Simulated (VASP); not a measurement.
# EuCl2 in VASP: single point with PBE+D3(BJ)+U

Aim: the single point of EuCl2 with PBE+D3(BJ)+U.

Program: VASP 6.6.1. These are calculated values, not measurements. Logs are shortened: lines on timing, memory, paths and dates and some standing lists are left out, and cuts for length are marked.

## 1. The slab as given

The cell holds a slab with vacuum, 3 atoms: a = 4.131 Å, b = 4.131 Å, c = 32.000 Å, α = 90.00°, β = 90.00°, γ = 120.00°.

The cell was built by a generator and needn't be a form met in nature.

## 2. Single point, PBE+D3(BJ)+U, collinear spin, typed start

File INCAR:

```
  PREC = Accurate
  ENCUT = 520
  EDIFF = 1E-7
  ISMEAR = 0
  SIGMA = 0.02
  LREAL = F
  LASPH = T
  NELM = 150
  ALGO = Normal
  ISIF = 2
  LWAVE = F
  LCHARG = F
  ISPIN = 2
  MAGMOM = 7.56 0 0
  LORBIT = 11
  LMAXMIX = 6
  LDAU = T
  LDAUTYPE = 2
  LDAUL = 3 -1
  LDAUU = 6 0
  LDAUJ = 0 0
  LDAUPRINT = 1
  LDIPOL = T
  IDIPOL = 3
  DIPOL = 0.5 0.5 0.500
  GGA = PE
  IVDW = 12
  NBANDS = 26
```

File KPOINTS:

```
regular mesh
0
Gamma
  6 6 1
```

File POSCAR:

```
EuCl2
1.0
    4.1310850416      0.0000000000      0.0000000000
   -2.0655425208      3.5776245912      0.0000000000
    0.0000000000      0.0000000000     32.0000000000
Eu Cl
1 2
Direct
    0.0000000000      0.0000000000      0.5000000000
    0.3333333333      0.6666666667      0.5519144449
    0.3333333333      0.6666666667      0.4480855551
```

Potentials or basis: VASP PAW PBE potentials, release 64 (Eu, Cl).

Started as:

```console
$ cat potpaw_PBE.64/Eu/POTCAR potpaw_PBE.64/Cl/POTCAR > POTCAR
$ mpirun -np 1 vasp_std > vasp.out
```

OUTCAR:

```text
PREC = Accurate
   ENCUT = 520
   EDIFF = 1E-7
   ISMEAR = 0
   LREAL = F
   LASPH = T
   NELM = 150
   ISIF = 2
   ISPIN = 2
   LORBIT = 11
   GGA = PE
   IVDW = 12
 IVDW          = 12

 ion  position               nearest neighbor table
   1  0.000  0.000  0.500-   2 2.91   3 2.91   2 2.91   3 2.91   2 2.91   3 2.91
   2  0.333  0.667  0.552-   1 2.91   1 2.91   1 2.91
   3  0.333  0.667  0.448-   1 2.91   1 2.91   1 2.91

  LATTYP: Found a hexagonal cell.
 ALAT       =     4.1310850416
 C/A-ratio  =     7.7461489361

  Lattice vectors:

 A1 = (   4.1310850416,   0.0000000000,   0.0000000000)
 A2 = (  -2.0655425208,   3.5776245912,   0.0000000000)
 A3 = (   0.0000000000,   0.0000000000,  32.0000000000)

Analysis of symmetry for initial positions (statically):
=====================================================================
 Subroutine PRICEL returns:
 Original cell was already a primitive cell.

 Routine SETGRP: Setting up the symmetry group for a
 hexagonal supercell.

 Subroutine GETGRP returns: Found 12 space group operations
 (whereof 12 operations were pure point group operations)
 out of a pool of 24 trial point group operations.

The static configuration has the point symmetry D_3h.

Analysis of symmetry for dynamics (positions and initial velocities):
=====================================================================
 Subroutine PRICEL returns:
 Original cell was already a primitive cell.

 Routine SETGRP: Setting up the symmetry group for a
 hexagonal supercell.

 Subroutine GETGRP returns: Found 12 space group operations
 (whereof 12 operations were pure point group operations)
 out of a pool of 24 trial point group operations.

The dynamic configuration has the point symmetry D_3h.

Analysis of structural, dynamic, and magnetic symmetry:
=====================================================================
 Subroutine PRICEL returns:
 Original cell was already a primitive cell.

 Routine SETGRP: Setting up the symmetry group for a
 hexagonal supercell.

 Subroutine GETGRP returns: Found 12 space group operations
 (whereof 12 operations were pure point group operations)
[... 167 lines left out ...]
  o =  0.9815  v =  0.0000  0.2835  0.0000  0.0000 -0.0000  0.9590  0.0000  0.0000  0.0000  0.0000  0.0000  0.0000  0.0000  0.0000      0.0000  0.0000  0.0000  0.0000  0.0000  0.0000  0.0000  0.0000  0.0000  0.0000  0.0000  0.0000  0.0000  0.0000
  o =  0.9825  v = -0.0000 -0.0000  0.0000  1.0000 -0.0000 -0.0000 -0.0000  0.0000  0.0000  0.0000  0.0000  0.0000  0.0000  0.0000      0.0000  0.0000  0.0000  0.0000  0.0000  0.0000  0.0000  0.0000  0.0000  0.0000  0.0000  0.0000  0.0000  0.0000

 number of electron      30.9999994 magnetization       6.9999999

 dipolmoment           0.000000      0.000000      0.000000 electrons x Angstroem

 Free energy of the ion-electron system (eV)
  ---------------------------------------------------
  ext. energy  EPLUGINS =         0.00000000
  ---------------------------------------------------
  free energy    TOTEN  =       -21.19694253 eV

  energy without entropy =      -21.19694253  energy(sigma->0) =      -21.19694253

 E-fermi :  -4.7226     XC(G=0):  -1.8672

 val. band max:       -4.9148660784   @ k =   0.0000   0.0000   0.0000
 cond. band min:      -2.1232978609   @ k =   0.5000   0.0000   0.0000
 fundamental gap:      2.7915682175
 Fermi energy:        -4.7225841738

 spin component 1

 k-point     1 :       0.0000    0.0000    0.0000
  band No.  band energies     occupation
      1     -44.1345      1.00000
      2     -23.2298      1.00000
      3     -23.0624      1.00000
      4     -23.0624      1.00000
      5     -19.4979      1.00000
      6     -18.9231      1.00000
[... 192 lines left out ...]
     25       2.7926      0.00000
     26       3.2652      0.00000
 Fermi energy:        -4.7225841738

 spin component 2

 k-point     1 :       0.0000    0.0000    0.0000
  band No.  band energies     occupation
      1     -40.9842      1.00000
      2     -21.2564      1.00000
      3     -20.7804      1.00000
      4     -20.7804      1.00000
      5     -19.5042      1.00000
      6     -18.6328      1.00000
[... 192 lines left out ...]
     25       5.1602      0.00000
     26       5.2590      0.00000

------------------------ aborting loop because EDIFF is reached ----------------------------------------

 vacuum level on the upper side and lower side of the slab       (xc-potential included)        -0.082        -0.082

 Edisp (eV)   -0.43498

 E8    (eV) :    -0.2004

  FORCE on cell =-STRESS in cart. coord.  units (eV):
  Direction    XX          YY          ZZ          XY          YZ          ZX
  --------------------------------------------------------------------------------------
  -------------------------------------------------------------------------------------
  Total       0.03986     0.03986     0.02060     0.00000     0.00000    -0.00000
  in kB       0.13502     0.13502     0.06977     0.00000     0.00000    -0.00000
  external pressure =        0.11 kB  Pullay stress =        0.00 kB

 VOLUME and BASIS-vectors are now :
 -----------------------------------------------------------------------------
  energy-cutoff  :      520.00
  volume of cell :      472.94
      direct lattice vectors                 reciprocal lattice vectors
     4.131085042  0.000000000  0.000000000     0.242067154  0.139757537  0.000000000
    -2.065542521  3.577624591  0.000000000     0.000000000  0.279515073  0.000000000
     0.000000000  0.000000000 32.000000000     0.000000000  0.000000000  0.031250000

 POSITION                                       TOTAL-FORCE (eV/Angst)
 -----------------------------------------------------------------------------------
      0.00000      0.00000     16.00000         0.000000     -0.000000      0.000000
     -0.00000      2.38508     17.66126         0.000000      0.000000      0.019982
     -0.00000      2.38508     14.33874        -0.000000      0.000000     -0.019982
 -----------------------------------------------------------------------------------
    total drift:                                0.000000     -0.000000     -0.000000

  FREE ENERGIE OF THE ION-ELECTRON SYSTEM (eV)
  ---------------------------------------------------
  free  energy   TOTEN  =       -21.6319234397 eV

  energy  without entropy=      -21.6319234397  energy(sigma->0) =      -21.63192344

 vacuum level on the upper side and lower side of the slab         1.316         1.316

 total charge

# of ion       s       p       d       f       tot
--------------------------------------------------
    1        2.025   5.788   0.214   6.857  14.885
    2        1.595   3.554   0.000   0.000   5.149
    3        1.595   3.554   0.000   0.000   5.149
--------------------------------------------------
tot          5.216  12.897   0.214   6.857  25.183

 magnetization (x)

# of ion       s       p       d       f       tot
--------------------------------------------------
    1       -0.016  -0.120   0.035   6.837   6.736
    2       -0.001  -0.027   0.000   0.000  -0.028
    3       -0.001  -0.027   0.000   0.000  -0.028
--------------------------------------------------
tot         -0.019  -0.174   0.035   6.837   6.680
```

OSZICAR:

```text
N       E                     dE             d eps       ncg     rms          rms(c)
DAV:   1     0.350413791252E+03    0.35041E+03   -0.99663E+03   876   0.173E+03
DAV:   2     0.912303941815E+02   -0.25918E+03   -0.22350E+03  1126   0.419E+02
[... 32 lines left out ...]
DAV:  35    -0.211969400495E+02   -0.14496E-05   -0.24842E-08   800   0.142E-03    0.166E-04
DAV:  36    -0.211969415044E+02   -0.14549E-05   -0.26166E-08   824   0.219E-03    0.287E-04
DAV:  37    -0.211969419957E+02   -0.49127E-06   -0.12370E-08   852   0.131E-03    0.120E-04
DAV:  38    -0.211969422553E+02   -0.25960E-06   -0.75683E-09   758   0.175E-03    0.121E-04
DAV:  39    -0.211969424645E+02   -0.20925E-06   -0.52405E-09   756   0.961E-04    0.545E-05
DAV:  40    -0.211969425264E+02   -0.61823E-07   -0.33707E-09   736   0.150E-03
   1 F= -.21631923E+02 E0= -.21631923E+02  d E =-.225919E-43  mag=     7.0000
```

Wall time 12 min (1 thread of AMD EPYC 7R13 (Zen 3), shared host); peak memory 0.78 GiB.

Results:

```
Free energy                                           : -21.6319 eV
Largest force                                         : 0.020 eV/Å
Band gap on the k mesh                                : 2.79 eV, indirect (least direct gap 2.82 eV)
Net moment                                            : 7.00 μB per cell
Site moments                                          : Eu +6.74; Cl -0.03 μB
Valence electrons inside the program's atomic spheres : Eu 14.88; Cl 5.15
Dispersion energy per atom                            : -0.145 eV
```

Forces on the atoms (eV/Å):
```
Eu   0.000  0.000  0.000
Cl   0.000  0.000  0.020
Cl   0.000  0.000 -0.020
```

Eigenvalues of the final occupation matrices:
```csv
site,spin,trace,eigenvalues
site 1 f,1,6.85,0.97 0.98 0.98 0.98 0.98 0.98 0.98
site 1 f,2,0.01,0.00 0.00 0.00 0.00 0.00 0.00 0.00
```

Caveat: spin-orbit coupling is left out, which moves the levels of the heavy elements. The state reached can hang on the start; a lower one may exist.
